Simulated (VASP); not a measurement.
Method: vdW-DF2, VASP's PBE PAW potentials (set 64) (plane waves; VASP).

A VASP calculation is set up with these files.

KPOINTS:
```
Automatic mesh
0
Gamma
5 5 5
0 0 0
```

### INCAR
```
# general
SYSTEM   = BaZrO3
PREC     = Accurate
ENCUT    = 520   # plane-wave cut-off (eV)
LREAL    = .FALSE.
LASPH    = .TRUE.

# electronic loop
EDIFF    = 1E-6   # SCF stop (eV)
NELM     = 100   # most electronic steps
ALGO     = Normal   # blocked Davidson
LMAXMIX  = 4   # l cut-off of mixed one-centre charges

# smearing
ISMEAR   = 0
SIGMA    = 0.05

# functional
GGA      = ML
LUSE_VDW = .TRUE.
AGGAC    = 0.0
ZAB_VDW  = -1.8867

# ions
IBRION   = 2   # conjugate gradients
NSW      = 60
ISIF     = 3   # ions, shape and volume
EDIFFG   = -0.02   # ionic stop

# output
LWAVE    = .FALSE.
LCHARG   = .FALSE.
```

File POSCAR:
```
BaZrO3
1.0
  4.1900000000   0.0000000000   0.0000000000
  0.0000000000   4.1900000000   0.0000000000
  0.0000000000   0.0000000000   4.1900000000
Ba Zr O
1 1 3
Cartesian
  0.0000000000   0.0000000000   0.0000000000
  2.0950000000   2.0950000000   2.0950000000
  2.0950000000   0.0000000000   2.0950000000
  0.0000000000   2.0950000000   2.0950000000
  2.0950000000   2.0950000000   0.0000000000
```

POTCAR, in this order: Ba_sv Zr_sv O (PBE.64 set). Program: vasp_std.

Output

OSZICAR:
```
       N       E                     dE             d eps       ncg     rms          rms(c)
DAV:   1     0.347370971404E+03    0.34737E+03   -0.22659E+04   480   0.164E+03
DAV:   2    -0.216511923950E+02   -0.36902E+03   -0.36068E+03   640   0.400E+02
DAV:   3    -0.416421311003E+02   -0.19991E+02   -0.19974E+02   776   0.934E+01
DAV:   4    -0.421541394972E+02   -0.51201E+00   -0.51194E+00   712   0.115E+01
DAV:   5    -0.421663962190E+02   -0.12257E-01   -0.12257E-01   672   0.123E+00    0.306E+01
DAV:   6    -0.319955943413E+02    0.10171E+02   -0.63968E+01   576   0.526E+01    0.130E+01
DAV:   7    -0.320857926267E+02   -0.90198E-01   -0.47119E+00   704   0.128E+01    0.779E+00
DAV:   8    -0.320753250896E+02    0.10468E-01   -0.47139E-01   648   0.563E+00    0.830E-01
DAV:   9    -0.320719458716E+02    0.33792E-02   -0.80918E-02   672   0.162E+00    0.485E-01
DAV:  10    -0.320734865204E+02   -0.15406E-02   -0.19466E-02   656   0.127E+00    0.306E-01
DAV:  11    -0.320728354028E+02    0.65112E-03   -0.42333E-03   632   0.510E-01    0.435E-02
DAV:  12    -0.320728483943E+02   -0.12991E-04   -0.16842E-04   656   0.103E-01    0.247E-02
DAV:  13    -0.320728557044E+02   -0.73101E-05   -0.15887E-05   632   0.417E-02    0.368E-03
DAV:  14    -0.320728559132E+02   -0.20883E-06   -0.23297E-06   512   0.103E-02
   1 F= -.32072856E+02 E0= -.32072856E+02  d E =-.320729E+02
       N       E                     dE             d eps       ncg     rms          rms(c)
DAV:   1    -0.383654168294E+02   -0.62926E+01   -0.19904E+02   520   0.117E+02    0.226E+01
DAV:   2    -0.334047378188E+02    0.49607E+01   -0.30670E+01   632   0.329E+01    0.101E+01
DAV:   3    -0.321704318838E+02    0.12343E+01   -0.52101E+00   640   0.143E+01    0.354E+00
DAV:   4    -0.319657455935E+02    0.20469E+00   -0.19635E+00   752   0.740E+00    0.201E+00
DAV:   5    -0.319942245477E+02   -0.28479E-01   -0.81332E-02   688   0.160E+00    0.117E+00
DAV:   6    -0.320216593814E+02   -0.27435E-01   -0.73246E-02   784   0.158E+00    0.302E-01
DAV:   7    -0.320230019227E+02   -0.13425E-02   -0.82088E-03   688   0.476E-01    0.112E-01
DAV:   8    -0.320232720671E+02   -0.27014E-03   -0.70044E-04   720   0.150E-01    0.283E-02
DAV:   9    -0.320232801204E+02   -0.80533E-05   -0.45782E-05   728   0.381E-02    0.813E-03
DAV:  10    -0.320232801082E+02    0.12136E-07   -0.58662E-06   640   0.164E-02
   2 F= -.32023280E+02 E0= -.32023280E+02  d E =0.495758E-01
       N       E                     dE             d eps       ncg     rms          rms(c)
DAV:   1    -0.343182301224E+02   -0.22950E+01   -0.60694E+01   544   0.637E+01    0.133E+01
DAV:   2    -0.325970502171E+02    0.17212E+01   -0.87618E+00   512   0.183E+01    0.445E+00
DAV:   3    -0.323046509949E+02    0.29240E+00   -0.10620E+00   664   0.771E+00    0.147E+00
DAV:   4    -0.322751333803E+02    0.29518E-01   -0.26776E-01   792   0.283E+00    0.109E+00
DAV:   5    -0.322841109891E+02   -0.89776E-02   -0.15623E-02   712   0.716E-01    0.475E-01
DAV:   6    -0.322888080840E+02   -0.46971E-02   -0.13771E-02   736   0.561E-01    0.124E-01
DAV:   7    -0.322890249170E+02   -0.21683E-03   -0.44451E-04   672   0.139E-01    0.297E-02
DAV:   8    -0.322890350008E+02   -0.10084E-04   -0.45508E-05   712   0.402E-02    0.101E-02
DAV:   9    -0.322890343993E+02    0.60149E-06   -0.29055E-06   544   0.139E-02
   3 F= -.32289034E+02 E0= -.32289034E+02  d E =-.216178E+00
       N       E                     dE             d eps       ncg     rms          rms(c)
DAV:   1    -0.322896850524E+02   -0.65005E-03   -0.17707E-02   528   0.111E+00    0.231E-01
DAV:   2    -0.322892012904E+02    0.48376E-03   -0.25770E-03   584   0.316E-01    0.838E-02
DAV:   3    -0.322891062360E+02    0.95054E-04   -0.32565E-04   656   0.130E-01    0.267E-02
DAV:   4    -0.322890965582E+02    0.96778E-05   -0.10026E-04   768   0.542E-02    0.180E-02
DAV:   5    -0.322890997746E+02   -0.32164E-05   -0.44803E-06   592   0.119E-02    0.961E-03
DAV:   6    -0.322891023413E+02   -0.25666E-05   -0.58168E-06   680   0.122E-02    0.186E-03
DAV:   7    -0.322891024376E+02   -0.96376E-07   -0.30246E-07   312   0.341E-03
   4 F= -.32289102E+02 E0= -.32289102E+02  d E =-.216247E+00
```

File OUTCAR:
```
------------------------ aborting loop because EDIFF is reached ----------------------------------------
  FORCE on cell =-STRESS in cart. coord.  units (eV):
  Direction    XX          YY          ZZ          XY          YZ          ZX
  --------------------------------------------------------------------------------------
  Total        0.0082494      0.0082494      0.0082494      0.0000000      0.0000000     -0.0000000
  in kB        0.1665772      0.1665772      0.1665772      0.0000000      0.0000000     -0.0000000
  external PRESSURE =       0.1665772 kB  Pullay stress =       0.0000000 kB
  volume of cell :       79.34
      direct lattice vectors                 reciprocal lattice vectors
     4.297074597 -0.000000000  0.000000000     0.232716463  0.000000000  0.000000000
    -0.000000000  4.297074597 -0.000000000     0.000000000  0.232716463  0.000000000
    -0.000000000 -0.000000000  4.297074597    -0.000000000  0.000000000  0.232716463
 POSITION                                       TOTAL-FORCE (eV/Angst)
 -----------------------------------------------------------------------------------
      0.00000      0.00000      0.00000        -0.000000     -0.000000      0.000000
      2.14854      2.14854      2.14854         0.000000     -0.000000      0.000000
      2.14854     -0.00000      2.14854        -0.000000      0.000000      0.000000
     -0.00000      2.14854      2.14854         0.000000     -0.000000      0.000000
      2.14854      2.14854     -0.00000        -0.000000     -0.000000      0.000000
 -----------------------------------------------------------------------------------
    total drift:                                0.000000     -0.000000     -0.000000
  FREE ENERGIE OF THE ION-ELECTRON SYSTEM (eV)
  ---------------------------------------------------
  free  energy   TOTEN  =       -32.2891024376 eV

  energy  without entropy=      -32.2891024376  energy(sigma->0) =      -32.28910244

 reached required accuracy - stopping structural energy minimisation
```
(Selected blocks of OUTCAR.)

### CONTCAR
```
BaZrO3
   1.00000000000000
     4.2970745968381356   -0.0000000000000000    0.0000000000000000
    -0.0000000000000000    4.2970745968381356   -0.0000000000000000
    -0.0000000000000000   -0.0000000000000000    4.2970745968381356
  Ba              Zr              O
     1     1     3
Direct
     0.0000000000000000    0.0000000000000000    0.0000000000000000
     0.5000000000000000    0.5000000000000000    0.5000000000000000
     0.5000000000000000    0.0000000000000000    0.5000000000000000
     0.0000000000000000    0.5000000000000000    0.5000000000000000
     0.5000000000000000    0.5000000000000000    0.0000000000000000
```

Energy and stress use the plane-wave basis of the starting cell.

The compound is BaZrO3 in the cubic perovskite structure. This run relaxes it. Symmetry was kept, so distortions that lower it aren't found. The start is an ideal cubic cell with a = 4.19 Å, not yet relaxed with this functional.
